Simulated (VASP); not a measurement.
A cell of Mg2Si (antifluorite) near equilibrium:

```
Mg2Si
1.0
    0.00000     3.17997     3.17997
    3.17997     0.00000     3.17997
    3.17997     3.17997     0.00000
Mg Si
2 1
Direct
  0.25000   0.25000   0.25000
  0.75000   0.75000   0.75000
  0.00000   0.00000   0.00000
```

The numbers are results of PBE GGA, VASP's PBE PAW potentials (set 64) (plane waves; VASP 6.6.1), not measurements.

```
run               ΔE (meV/atom)    σxx    σyy    σzz  largest shear component, with its sign (GPa)  gap (eV)
----------------  -------------  -----  -----  -----  --------------------------------------------  --------
as it is                    0.0  -0.02  -0.02  -0.02                                          0.00      0.21
after one change            3.3   1.73   1.73   1.73                                          0.00      0.17
```
Stress is in GPa, positive when the cell is compressed; gaps are those on the k-mesh, and 0.00 means metallic.

Name the change that produced these shifts.
A. isotropic strain of -0.5 %
B. isotropic strain of -1.0 %
C. biaxial strain of -1.5 % in the xz plane
D. isotropic strain of +0.5 %

B, isotropic strain of -1.0 %

The compound is Mg2Si in the antifluorite structure.
